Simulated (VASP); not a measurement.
# Ni(111) over its thickness, part 2 of 8

Aim: follow surface energy, work function and relaxation of Ni(111) with the number of layers.

VASP 6.6.1, plane waves and PAW; the level of theory is named at each step.

So far. Step 3 (The bulk reference, job self-consistent run, k-mesh …): The run ends at a pressure of 0.15 GPa.

## Step 4: Relaxing the slab, layers 4

This step: PBE, spin-polarised from a ferromagnetic start; plane waves and PAW (Ni) (VASP 6.6.1).

System of this step: Ni(111). The cell holds 4 atoms: 4 Ni. Its edges and angles: a = 2.486 Å, b = 2.486 Å, c = 21.090 Å, α = 90.0°, β = 90.0°, γ = 60.0°. It derives from Ni. 4 layers of fcc Ni, cut at this functional's lattice. Vacuum lies along c.

All atoms relax at the fixed cell.

File INCAR:

```
SYSTEM = Ni
PREC = Normal
ENCUT = 320
EDIFF = 1E-06
NELM = 120
ISMEAR = 1
SIGMA = 0.15
LREAL = .FALSE.
ALGO = Fast
GGA = PE
NBANDS = 31
ISPIN = 2
MAGMOM = 1 1 1 1
LASPH = .TRUE.
LMAXMIX = 4
LORBIT = 11
LWAVE = .FALSE.
LCHARG = .FALSE.
KPAR = 4
IBRION = 2
NSW = 50
ISIF = 2
EDIFFG = -0.01
POTIM = 0.4
MAXMIX = 40
```

File POSCAR:

```
Ni
1.0
    2.4861695742      0.0000000000      0.0000000000
    1.2430847871      2.1530860094      0.0000000000
    0.0000000000      0.0000000000     21.0898468708
Ni
4
Direct
    0.0000000000      0.0000000000      0.3556213600
    0.3333333300      0.3333333300      0.4518737900
    0.6666666700      0.6666666700      0.5481262100
    0.0000000000      0.0000000000      0.6443786400
```

File KPOINTS:

```
Automatic mesh
0
Gamma
15 15 1
0 0 0
```

Potentials, in the order of the species: Ni (PBE family, release 64).

Command:

```bash
$ mpirun -np 4 vasp_std
```

The log of the run:

```text
[banner, memory and clock lines left out]
running    4 mpi-ranks, on    1 nodes
 distrk:  each k-point on    1 cores,    4 groups
 distr:  one band on    1 cores,    1 groups

 POSCAR found type information on POSCAR Ni
 POSCAR found :  1 types and       4 ions
 LDA part: xc-table for (Slater+PW92), standard interpolation
 POSCAR, INCAR and KPOINTS ok, starting setup
 FFT: planning ... GRIDC
 FFT: planning ... GRID_SOFT
 FFT: planning ... GRID
 WAVECAR not read
 entering main loop
       N       E                     dE             d eps       ncg     rms          rms(c)
DAV:   1     0.223126812920E+03    0.22313E+03   -0.13854E+04  3348   0.102E+03
DAV:   2    -0.107352705892E+02   -0.23386E+03   -0.22221E+03  3453   0.259E+02
DAV:   3    -0.242337686142E+02   -0.13498E+02   -0.13227E+02  3775   0.862E+01
DAV:   4    -0.243863848105E+02   -0.15262E+00   -0.15257E+00  3872   0.992E+00
DAV:   5    -0.243897771961E+02   -0.33924E-02   -0.33923E-02  4789   0.100E+00    0.190E+01
RMM:   6    -0.249460825914E+02   -0.55631E+00   -0.33548E+01  3354   0.567E+01    0.256E+01
RMM:   7    -0.255828398169E+02   -0.63676E+00   -0.84479E+00  3375   0.227E+01    0.276E+01
RMM:   8    -0.207770185678E+02    0.48058E+01   -0.28935E+00  3371   0.161E+01    0.108E+01
RMM:   9    -0.205924713888E+02    0.18455E+00   -0.81150E-01  3380   0.763E+00    0.145E+01
RMM:  10    -0.200403323954E+02    0.55214E+00   -0.17072E-01  3392   0.359E+00    0.271E+00
RMM:  11    -0.201005295884E+02   -0.60197E-01   -0.20638E-02  3421   0.962E-01    0.202E+00
RMM:  12    -0.203005184430E+02   -0.19999E+00   -0.90888E-02  3391   0.187E+00    0.116E+00
RMM:  13    -0.204567394280E+02   -0.15622E+00   -0.41402E-02  3390   0.989E-01    0.755E-01
RMM:  14    -0.205069360805E+02   -0.50197E-01   -0.73366E-03  3416   0.481E-01    0.905E-01
RMM:  15    -0.205150724268E+02   -0.81363E-02   -0.16051E-03  3479   0.250E-01    0.867E-01
RMM:  16    -0.205702199223E+02   -0.55147E-01   -0.98266E-03  3467   0.437E-01    0.287E-01
RMM:  17    -0.206104791347E+02   -0.40259E-01   -0.60208E-03  3444   0.294E-01    0.412E-01
RMM:  18    -0.206285781170E+02   -0.18099E-01   -0.30783E-03  3412   0.226E-01    0.307E-01
RMM:  19    -0.206302325097E+02   -0.16544E-02   -0.63082E-04  3377   0.147E-01    0.129E-01
RMM:  20    -0.206303966136E+02   -0.16410E-03   -0.13474E-04  3370   0.989E-02    0.542E-02
RMM:  21    -0.206321631723E+02   -0.17666E-02   -0.15165E-04  3387   0.585E-02    0.211E-02
RMM:  22    -0.206336853277E+02   -0.15222E-02   -0.13132E-04  3398   0.425E-02    0.575E-02
RMM:  23    -0.206344251874E+02   -0.73986E-03   -0.30654E-05  3338   0.301E-02    0.891E-03
RMM:  24    -0.206349989433E+02   -0.57376E-03   -0.24321E-05  3119   0.212E-02    0.144E-02
RMM:  25    -0.206352940666E+02   -0.29512E-03   -0.89567E-06  2618   0.127E-02    0.521E-03
RMM:  26    -0.206354449346E+02   -0.15087E-03   -0.46298E-06  2424   0.870E-03    0.342E-03
RMM:  27    -0.206355023953E+02   -0.57461E-04   -0.17634E-06  2253   0.552E-03    0.272E-03
RMM:  28    -0.206355318882E+02   -0.29493E-04   -0.78794E-07  2130   0.391E-03    0.280E-03
RMM:  29    -0.206355459095E+02   -0.14021E-04   -0.26786E-07  1967   0.296E-03    0.138E-03
RMM:  30    -0.206355525838E+02   -0.66743E-05   -0.10443E-07  1901   0.223E-03    0.529E-04
RMM:  31    -0.206355566322E+02   -0.40484E-05   -0.77053E-08  1802   0.185E-03    0.448E-04
RMM:  32    -0.206355571885E+02   -0.55630E-06   -0.27195E-08  1378   0.119E-03
   1 F= -.20635557E+02 E0= -.20634040E+02  d E =-.206356E+02  mag=     2.7920
 curvature:   0.00 expect dE= 0.000E+00 dE for cont linesearch  0.000E+00
 trial: gam= 0.00000 g(F)=  0.234E-02 g(S)=  0.000E+00 ort = 0.000E+00 (trialstep = 0.100E+01)
 search vector abs. value=  0.234E-02
 bond charge predicted
       N       E                     dE             d eps       ncg     rms          rms(c)
DAV:   1    -0.206368542244E+02   -0.12976E-02   -0.40379E-01  3670   0.320E+00    0.177E-01
RMM:   2    -0.206365217688E+02    0.33246E-03   -0.35384E-03  3349   0.567E-01    0.107E-01
RMM:   3    -0.206371582358E+02   -0.63647E-03   -0.63124E-04  3387   0.187E-01    0.106E-01
RMM:   4    -0.206373061766E+02   -0.14794E-03   -0.12760E-04  3379   0.936E-02    0.318E-02
RMM:   5    -0.206373028820E+02    0.32946E-05   -0.33978E-05  3386   0.483E-02    0.142E-02
RMM:   6    -0.206373246055E+02   -0.21724E-04   -0.93498E-06  3160   0.222E-02    0.923E-03
RMM:   7    -0.206373277895E+02   -0.31840E-05   -0.23645E-06  2339   0.107E-02    0.332E-03
RMM:   8    -0.206373382199E+02   -0.10430E-04   -0.77768E-07  2115   0.697E-03    0.234E-03
RMM:   9    -0.206373490824E+02   -0.10862E-04   -0.27808E-07  2047   0.437E-03    0.594E-04
RMM:  10    -0.206373533588E+02   -0.42764E-05   -0.89479E-08  1887   0.220E-03    0.561E-04
RMM:  11    -0.206373563170E+02   -0.29582E-05   -0.52438E-08  1830   0.189E-03    0.622E-04
RMM:  12    -0.206373594019E+02   -0.30848E-05   -0.37662E-08  1554   0.133E-03    0.401E-04
RMM:  13    -0.206373599955E+02   -0.59364E-06   -0.66369E-09  1021   0.975E-04
   2 F= -.20637360E+02 E0= -.20635817E+02  d E =-.180281E-02  mag=     2.7944
[...]
3 F= -.20638055E+02 E0= -.20636489E+02  d E =-.249782E-02  mag=     2.7965
[...]
4 F= -.20638062E+02 E0= -.20636494E+02  d E =-.250469E-02  mag=     2.7967
[...]
5 F= -.20638577E+02 E0= -.20637035E+02  d E =-.514643E-03  mag=     2.7954
[...]
6 F= -.20639214E+02 E0= -.20637721E+02  d E =-.115208E-02  mag=     2.7932
[...]
7 F= -.20639296E+02 E0= -.20637897E+02  d E =-.123385E-02  mag=     2.7889
 curvature:   3.14 expect dE= 0.196E-03 dE for cont linesearch  0.169E-03
 ZBRENT: bracketing found
 ZBRENT: interpolating
 opt :   5.6324  next Energy=   -20.639399 (dE=-0.134E-02)
 bond charge predicted
       N       E                     dE             d eps       ncg     rms          rms(c)
DAV:   1    -0.206390304614E+02    0.26519E-03   -0.46171E-01  3362   0.343E+00    0.229E-01
RMM:   2    -0.206393309284E+02   -0.30047E-03   -0.29037E-03  3361   0.522E-01    0.251E-02
RMM:   3    -0.206394393574E+02   -0.10843E-03   -0.52718E-04  3399   0.178E-01    0.116E-02
RMM:   4    -0.206394519189E+02   -0.12561E-04   -0.73547E-05  3436   0.703E-02    0.111E-02
RMM:   5    -0.206394560014E+02   -0.40825E-05   -0.25735E-05  3334   0.346E-02    0.946E-03
RMM:   6    -0.206394567888E+02   -0.78745E-06   -0.46573E-06  2801   0.159E-02
   8 F= -.20639457E+02 E0= -.20638010E+02  d E =-.139491E-02  mag=     2.7911
 curvature:  -3.43 expect dE=-0.214E-04 dE for cont linesearch -0.208E-04
 trial: gam=-0.09861 g(F)=  0.622E-05 g(S)=  0.000E+00 ort = 0.577E-04 (trialstep = 0.210E+01)
 search vector abs. value=  0.184E-06
 reached required accuracy - stopping structural energy minimisation
```

Wall time 1.9 min (4 MPI ranks of Intel Xeon Platinum 8488C (Sapphire Rapids), shared host); peak memory 0.85 GiB; 7.6 min of CPU time.

OUTCAR, selected parts (step 4):

```text
  LATTYP: Found a hexagonal cell.
 ALAT       =     2.4861695742
 C/A-ratio  =     8.4828674156

 Subroutine GETGRP returns: Found 12 space group operations
 (whereof 12 operations were pure point group operations)

The static configuration has the point symmetry D_3d.

 Found     27 irreducible k-points:

   k-points           NKPTS =     27   k-points in BZ     NKDIM =     27   number of bands    NBANDS=     31

   dimension x,y,z NGX =    12 NGY =   12 NGZ =   96
   dimension x,y,z NGXF=    24 NGYF=   24 NGZF=  192

   ENCUT  =  320.0 eV  23.52 Ry    4.85 a.u.   3.63  3.63 30.76*2*pi/ulx,y,z

   NELECT =      40.0000    total number of electrons

 E-fermi :   0.5627

 spin component 1
 k-point     1 :       0.0000    0.0000    0.0000
  band No.  band energies     occupation
    ...
     20      -0.2383      1.00000
     21      -0.2383      1.00000
     22      -0.0919      1.00000
     23      -0.0919      1.00000
     24      -0.0840      1.00000
     25       0.8641     -0.00775
     26       5.3289      0.00000
     27       5.4151      0.00000
     28       6.6738      0.00000
     29       7.4866      0.00000
    ...

 k-point     2 :       0.0667    0.0000    0.0000
  band No.  band energies     occupation
    ...
     20      -0.5113      1.00000
     21      -0.4064      1.00000
     22      -0.2399      1.00000
     23      -0.0895      1.00000
     24       0.4164      1.02237
     25       1.3773     -0.00000
     26       5.4760      0.00000
     27       5.5437      0.00000
     28       6.8192      0.00000
     29       7.5980      0.00000
    ...

 k-point     3 :       0.1333    0.0000    0.0000
  band No.  band energies     occupation
    ...
     19      -0.7433      1.00000
     20      -0.6022      1.00000
     21      -0.2457      1.00000
     22      -0.2439      1.00000
     23      -0.0838      1.00000
     24       1.0762     -0.00001
     25       2.3201     -0.00000
     26       5.9170      0.00000
     27       5.9261      0.00000
     28       7.2550      0.00000
    ...

 k-point     4 :       0.2000    0.0000    0.0000
  band No.  band energies     occupation
    ...
     19      -0.7343      1.00000
     20      -0.5808      1.00000
     21      -0.2508      1.00000
     22      -0.0769      1.00000
     23       0.0983      1.00005
     24       1.8273     -0.00000
     25       3.4408     -0.00000
     26       6.5544      0.00000
     27       6.6503      0.00000
     28       7.9792      0.00000
    ...

  Total       -1.2947457     -1.2947457      0.0025456     -0.0000000     -0.0000000     -0.0000000
  in kB      -18.3750921    -18.3750921      0.0361272     -0.0000000     -0.0000000     -0.0000000
  external PRESSURE =     -12.2380190 kB  Pullay stress =       0.0000000 kB

  energy-cutoff  :      320.00
  volume of cell :      112.89
      direct lattice vectors                 reciprocal lattice vectors
     2.486169574  0.000000000  0.000000000     0.402225178 -0.232224815  0.000000000
     1.243084787  2.153086009  0.000000000     0.000000000  0.464449630  0.000000000
     0.000000000  0.000000000 21.089846871     0.000000000  0.000000000  0.047416181

 POSITION                                       TOTAL-FORCE (eV/Angst)
 -----------------------------------------------------------------------------------
      0.00000      0.00000      7.52718         0.000000      0.000000      0.006767
      1.24308      0.71770      9.53171        -0.000000      0.000000      0.005899
      2.48617      1.43539     11.55814        -0.000000      0.000000     -0.005899
      0.00000      0.00000     13.56267        -0.000000     -0.000000     -0.006767
 -----------------------------------------------------------------------------------
    total drift:                                0.000000      0.000000      0.000000

  FREE ENERGIE OF THE ION-ELECTRON SYSTEM (eV)
  ---------------------------------------------------
  free  energy   TOTEN  =       -20.6394567888 eV

  energy  without entropy=      -20.6351157972  energy(sigma->0) =      -20.63800979

 total charge
# of ion       s       p       d       tot
------------------------------------------
    1        0.495   0.389   8.290   9.174
    2        0.499   0.504   8.301   9.304
    3        0.499   0.504   8.301   9.304
    4        0.495   0.389   8.290   9.174
--------------------------------------------------
tot          1.987   1.786  33.183  36.957

 magnetization (x)
# of ion       s       p       d       tot
------------------------------------------
    1       -0.004  -0.023   0.744   0.716
    2       -0.006  -0.028   0.743   0.708
    3       -0.006  -0.028   0.743   0.708
    4       -0.004  -0.023   0.744   0.716
--------------------------------------------------
tot         -0.022  -0.103   2.973   2.849

[... 1 part as in an earlier step ...]

[... 11 further parts left out ...]
```

CONTCAR:

```
Ni
   1.00000000000000
     2.4861695741999998    0.0000000000000000    0.0000000000000000
     1.2430847870999999    2.1530860093999999    0.0000000000000000
     0.0000000000000000    0.0000000000000000   21.0898468707999989
  Ni
     4
Direct
     0.0000000000000000    0.0000000000000000    0.3569102079733775
     0.3333333300000021    0.3333333300000021    0.4519573454224362
     0.6666666699999979    0.6666666699999979    0.5480426545775637
     0.0000000000000000    0.0000000000000000    0.6430897920266223
```

The magnetic state follows from one typed start and may not be the lowest. The run keeps the 12 symmetry operations of its start, so it cannot find a distortion of lower symmetry.

Relaxation path:

```
step  energy less that of the first step (eV)  largest force (eV/Å)
   1                                   0.0000                0.1439
   2                                  -0.0018                0.0971
   3                                  -0.0025                0.0574
   4                                  -0.0025                0.0643
   5                                  -0.0030                0.0503
   6                                  -0.0037                0.0252
   7                                  -0.0037                0.0229
   8                                  -0.0039                0.0068
```

The atoms that moved most (Å):

| atom | dx | dy | dz | length |
| --- | --- | --- | --- | --- |
| Ni1 | 0.000 | 0.000 | 0.027 | 0.027 |
| Ni4 | 0.000 | 0.000 | -0.027 | 0.027 |

The relaxed structure:

```cif
data_structure
_symmetry_space_group_name_H-M 'P 1'
_symmetry_Int_Tables_number 1
_cell_length_a 2.4862
_cell_length_b 2.4862
_cell_length_c 21.0898
_cell_angle_alpha 90.000
_cell_angle_beta 90.000
_cell_angle_gamma 60.000
_cell_volume 112.89
loop_
_atom_site_label
_atom_site_type_symbol
_atom_site_fract_x
_atom_site_fract_y
_atom_site_fract_z
_atom_site_occupancy
Ni1 Ni 0.00000 0.00000 0.35691 1
Ni2 Ni 0.33333 0.33333 0.45196 1
Ni3 Ni 0.66667 0.66667 0.54804 1
Ni4 Ni 0.00000 0.00000 0.64309 1
```

Numbers from this step:

- electronic cycles: 85
- electrons: 40
- free energy (TOTEN): -20.64 eV
- energy at zero smearing: -20.64 eV
- Fermi energy: 0.5627 eV
- moment of the cell, from the last line of the log: 2.791 μB

Spin moment in the PAW sphere by atom:

```csv
atom,spin moment in the PAW sphere (μB)
Ni1,0.716
Ni2,0.708
Ni3,0.708
Ni4,0.716
```

The run ended after 8 ionic steps, 0.004 eV below its first step, once the forces on the free atoms met EDIFFG = -0.01.

(Continued in part 3 of 8.)

[Lines on the potential files, build, host, timing and source positions are cut from VASP's logs without a mark.]

[Logs are printed without paths, hosts, clocks, repeated set-up lines and the standing remarks that a program may print on its own settings, such as how far it seeks lower states.]

[Hosts, paths, dates, database ids (printed as entryN), source tags and the programs' standing remarks are cut or masked in the printed files.]

[Runs that stopped without an error message from VASP are left out.]

[In band tables of VASP the shares of atoms and orbitals are scaled to a sum of 1 inside the atoms' spheres.]
